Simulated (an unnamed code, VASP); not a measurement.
## WS2: VASP beside the unnamed code

Aim: how closely do two programs agree when they are given the same cell, functional and k mesh? The cell is taken from a series of runs on this material, whose earlier steps may have relaxed, scaled, displaced or heated it; both programs get it as it stands.

Main program and level: unnamed code; plane waves, with VASP 6.6.1 beside it; HSE06.

## Step 1: Starting point

The cell holds 6 atoms: 2 W and 4 S. Its edges and angles: a = 3.157 Å, b = 3.157 Å, c = 42.800 Å, α = 90.0°, β = 90.0°, γ = 120.0°. Vacuum lies along c.

## Step 2: VASP: single point, HSE06

With cell and atoms fixed, the geometry can't cause a difference; cores, projectors, grids and the points listed under the comparison can.

Lines of VASP's logs that name or quote its potential files are left out.

The run reads the wave functions of an earlier VASP run, which isn't shown here.

INCAR reads:

```
SYSTEM = WS2
PREC = Accurate
ENCUT = 400
EDIFF = 1E-06
NELM = 100
ISMEAR = 0
SIGMA = 0.01
LREAL = .FALSE.
ALGO = Normal
LHFCALC = .TRUE.
AEXX = 0.25
GGA = PE
HFSCREEN = 0.208
LASPH = .TRUE.
NBANDS = 24
PRECFOCK = Fast
LORBIT = 11
LWAVE = .FALSE.
LCHARG = .FALSE.
KPAR = 8
NCORE = 2
ISIF = 2
LDIPOL = .TRUE.
IDIPOL = 3
DIPOL = 0.5 0.5 0.5
LVHAR = .TRUE.
```

POSCAR reads:

```
WS2
1.0
    3.1572592609      0.0000000000      0.0000000000
   -1.5786296304      2.7342667263      0.0000000000
    0.0000000000      0.0000000000     42.8000000000
W S
2 4
Direct
    0.3333333333      0.6666666667      0.4224636502
    0.0000000000      0.0000000000      0.5775363498
    0.6666666667      0.3333333333      0.4592598620
    0.6666666667      0.3333333333      0.3856234056
    0.6666666667      0.3333333333      0.6143765944
    0.6666666667      0.3333333333      0.5407401380
```

KPOINTS reads:

```
Automatic mesh
0
Gamma
9 9 1
0 0 0
```

Potentials, in the order of the species: W and S (PBE family, release 64).

The run is started by

```
> mpirun -np 16 vasp_std
```

Numbers of over 12 decimals in the logs are rounded to 6 here.

The log of the run:

```text
[banner, memory and clock lines left out]
running   16 mpi-ranks, on    1 nodes
 distrk:  each k-point on    2 cores,    8 groups
 distr:  one band on    2 cores,    1 groups

 POSCAR found type information on POSCAR W S
 POSCAR found :  2 types and       6 ions
 LDA part: xc-table for (Slater+PW92), standard interpolation
 found WAVECAR, reading the header
 POSCAR, INCAR and KPOINTS ok, starting setup
 FFT: planning ... GRIDC
 FFT: planning ... GRID_SOFT
 FFT: planning ... GRID
 reading WAVECAR
 the WAVECAR file was read successfully
 initial charge from wavefunction
 entering main loop
       N       E                     dE             d eps       ncg     rms          rms(c)
DAV:   1    -0.564236721054E+02   -0.56424E+02   -0.18610E+00   608   0.146E+01    0.125E+01
DAV:   2    -0.564174746177E+02    0.61975E-02   -0.64188E-02   648   0.143E+00    0.727E+00
DAV:   3    -0.564161174806E+02    0.13571E-02   -0.17215E-02   736   0.699E-01    0.422E+00
DAV:   4    -0.564148747863E+02    0.12427E-02   -0.18649E-03   696   0.275E-01    0.255E+00
DAV:   5    -0.564146948577E+02    0.17993E-03   -0.14482E-03   736   0.184E-01    0.152E+00
DAV:   6    -0.564146653145E+02    0.29543E-04   -0.18482E-04   696   0.928E-02    0.857E-01
DAV:   7    -0.564146590908E+02    0.62237E-05   -0.61520E-05   784   0.452E-02    0.496E-01
DAV:   8    -0.564146653721E+02   -0.62813E-05   -0.96120E-06   760   0.179E-02    0.299E-01
DAV:   9    -0.564146713278E+02   -0.59556E-05   -0.33357E-06   664   0.102E-02    0.181E-01
DAV:  10    -0.564146770386E+02   -0.57109E-05   -0.10360E-06   496   0.592E-03    0.107E-01
DAV:  11    -0.564146811266E+02   -0.40879E-05   -0.47360E-07   480   0.386E-03    0.631E-02
DAV:  12    -0.564146850665E+02   -0.39400E-05   -0.25659E-07   448   0.272E-03    0.380E-02
DAV:  13    -0.564146878639E+02   -0.27973E-05   -0.17669E-07   424   0.192E-03    0.230E-02
DAV:  14    -0.564146906121E+02   -0.27482E-05   -0.12996E-07   432   0.157E-03    0.139E-02
DAV:  15    -0.564146926666E+02   -0.20545E-05   -0.11032E-07   384   0.127E-03    0.840E-03
DAV:  16    -0.564146944260E+02   -0.17594E-05   -0.80768E-08   424   0.108E-03    0.512E-03
DAV:  17    -0.564146961270E+02   -0.17010E-05   -0.76767E-08   376   0.956E-04    0.319E-03
DAV:  18    -0.564146972483E+02   -0.11213E-05   -0.51862E-08   376   0.811E-04    0.206E-03
DAV:  19    -0.564146985526E+02   -0.13043E-05   -0.53935E-08   384   0.772E-04    0.142E-03
DAV:  20    -0.564146995111E+02   -0.95855E-06   -0.40491E-08   360   0.677E-04
   1 F= -.56414700E+02 E0= -.56414700E+02  d E =-.179108E-18
```

From OUTCAR (step 2):

```text
ion  position               nearest neighbor table
   1  0.333  0.667  0.422-   3 2.41   3 2.41   3 2.41   4 2.41   4 2.41   4 2.41
   2  0.000  0.000  0.578-   6 2.41   6 2.41   6 2.41   5 2.41   5 2.41   5 2.41
   3  0.667  0.333  0.459-   1 2.41   1 2.41   1 2.41
   4  0.667  0.333  0.386-   1 2.41   1 2.41   1 2.41
   5  0.667  0.333  0.614-   2 2.41   2 2.41   2 2.41
   6  0.667  0.333  0.541-   2 2.41   2 2.41   2 2.41

  LATTYP: Found a hexagonal cell.
 ALAT       =     3.1572592609
 C/A-ratio  =    13.5560612744

 Subroutine GETGRP returns: Found 12 space group operations
 (whereof  6 operations were pure point group operations)

The static configuration has the point symmetry C_3v.
 The point group associated with its full space group is D_3d.

 Found     12 irreducible k-points:

   k-points           NKPTS =     12   k-points in BZ     NKDIM =     81   number of bands    NBANDS=     24

   dimension x,y,z NGX =    24 NGY =   24 NGZ =  280
   dimension x,y,z NGXF=    48 NGYF=   48 NGZF=  560

   ENCUT  =  400.0 eV  29.40 Ry    5.42 a.u.   5.15  5.15 69.80*2*pi/ulx,y,z

   NELECT =      36.0000    total number of electrons

 k-points in reciprocal lattice and weights: Automatic mesh
   0.00000000  0.00000000  0.00000000       0.012
   0.11111111  0.00000000  0.00000000       0.074
   0.22222222  0.00000000  0.00000000       0.074
   0.33333333  0.00000000  0.00000000       0.074
   0.44444444  0.00000000  0.00000000       0.074
   0.11111111  0.11111111  0.00000000       0.074
   0.22222222  0.11111111  0.00000000       0.148
   0.33333333  0.11111111  0.00000000       0.148
   0.44444444  0.11111111  0.00000000       0.074
   0.22222222  0.22222222  0.00000000       0.074
   0.33333333  0.22222222  0.00000000       0.148
   0.33333333  0.33333333  0.00000000       0.025

  exchange ACFDT corr.  =         0.00000000  see jH, gK, PRB 81, 115126

 dipolmoment           0.000000      0.000000      0.000003 electrons x Angstroem

 average (electrostatic) potential at core
       1 -43.9689       2 -43.9689       3 -90.3448       4 -90.3476       5 -90.3476
       6 -90.3447

 E-fermi :  -2.5511

 k-point     1 :       0.0000    0.0000    0.0000
  band No.  band energies     occupation
    ...
     14      -4.5403      2.00000
     15      -4.5279      2.00000
     16      -4.5279      2.00000
     17      -3.1661      2.00000
     18      -2.6091      2.00000
     19       0.8917      0.00000
     20       0.8944      0.00000
     21       0.9292      0.00000
     22       0.9309      0.00000
     23       0.9948      0.00000
    ...

 k-point     2 :       0.1111    0.0000    0.0000
  band No.  band energies     occupation
    ...
     14      -4.8766      2.00000
     15      -4.5480      2.00000
     16      -4.2230      2.00000
     17      -3.2468      2.00000
     18      -2.8113      2.00000
     19       0.4181      0.00000
     20       0.6199      0.00000
     21       0.7483      0.00000
     22       0.7858      0.00000
     23       0.8436      0.00000
    ...

 k-point     3 :       0.2222    0.0000    0.0000
  band No.  band energies     occupation
    ...
     14      -5.1896      2.00000
     15      -4.9018      2.00000
     16      -4.4566      2.00000
     17      -3.7211      2.00000
     18      -3.5275      2.00000
     19      -0.0747      0.00000
     20       0.3251      0.00000
     21       0.4703      0.00000
     22       0.5244      0.00000
     23       0.9831      0.00000
    ...

  Total       -1.8617846     -1.8617846     -2.8499662     -0.0000000      0.0000000      0.0000000
  in kB       -8.0731892     -8.0731892    -12.3582053     -0.0000000      0.0000000      0.0000000
  external PRESSURE =      -9.5015279 kB  Pullay stress =       0.0000000 kB

  energy-cutoff  :      400.00
  volume of cell :      369.48
      direct lattice vectors                 reciprocal lattice vectors
     3.157259261  0.000000000  0.000000000     0.316730404  0.182864384  0.000000000
    -1.578629630  2.734266726  0.000000000     0.000000000  0.365728768  0.000000000
     0.000000000  0.000000000 42.800000000     0.000000000  0.000000000  0.023364486

 POSITION                                       TOTAL-FORCE (eV/Angst)
 -----------------------------------------------------------------------------------
     -0.00000      1.82284     18.08144         0.000000     -0.000000     -0.064618
      0.00000      0.00000     24.71856        -0.000000      0.000000      0.064618
      1.57863      0.91142     19.65632         0.000000      0.000000     -0.683366
      1.57863      0.91142     16.50468         0.000000      0.000000      0.572421
      1.57863      0.91142     26.29532        -0.000000     -0.000000     -0.572421
      1.57863      0.91142     23.14368        -0.000000     -0.000000      0.683366
 -----------------------------------------------------------------------------------
    total drift:                               -0.000001      0.000000      0.000070

  FREE ENERGIE OF THE ION-ELECTRON SYSTEM (eV)
  ---------------------------------------------------
  free  energy   TOTEN  =       -56.4146995111 eV

  energy  without entropy=      -56.4146995111  energy(sigma->0) =      -56.41469951

 vacuum level on the upper side and lower side of the slab         3.282         3.282

 total charge
# of ion       s       p       d       tot
------------------------------------------
    1        0.653   0.738   4.455   5.847
    2        0.653   0.738   4.455   5.847
    3        1.356   2.368   0.000   3.724
    4        1.354   2.366   0.000   3.721
    5        1.354   2.366   0.000   3.721
    6        1.356   2.368   0.000   3.724
--------------------------------------------------
tot          6.727  10.946   8.911  26.584

[... 3 further parts left out ...]
```

This run has no spin polarisation, so a moment on W, if there is one, isn't seen. The PAW data sets were made with PBE, which is usual practice but a small mismatch for other functionals. The data set W keeps the semicore shell frozen, which is cheaper and a little less accurate.

(Continued in part 2 of 2.)

[Lines on the potential files, build, host, timing and source positions are cut from VASP's logs without a mark.]

[Logs are printed without paths, hosts, clocks, repeated set-up lines and the standing remarks that a program may print on its own settings, such as how far it seeks lower states.]

[Hosts, paths, dates, database ids (printed as entryN), source tags and the programs' standing remarks are cut or masked in the printed files.]

[VASP runs that did not converge can be left out without a line of their own.]
